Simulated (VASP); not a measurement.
GaAs (zinc blende): the PBEsol gap over mesh and path against the volume, with the cell scaled uniformly; PBEsol's own equilibrium is at 22.629 Å³/atom. VASP (PAW), 400 eV cut-off, 9×9×9 Γ-centred mesh, Gaussian smearing of 0.050 eV, potentials Ga_d As.  Fit the value as a straight line in ln V.

| V (Å³/atom) | PBEsol gap over mesh and path (eV) |
|---|---|
| 19.913 | 1.072 |
| 20.592 | 1.143 |
| 21.271 | 0.914 |
| 21.95 | 0.672 |
| 22.629 | 0.442 |

Question: Fit the rows as the text says and predict the value at 23.308.

Answer: The slope against ln V is -5.38 eV. It is not the deformation potential of a single gap: under strong compression the conduction-band minimum leaves Γ and the gap turns indirect, which is why it falls again at the smallest volume. The line mixes direct and indirect gaps, and so is too flat for the direct gap near equilibrium. The line misses the rows by up to 0.126 and gives 0.351 at 23.308. The run gave 0.224, -0.127 from the line.

Left out are failed runs and those whose mesh is unfit for this quantity.

The compound is GaAs in the zinc blende structure.
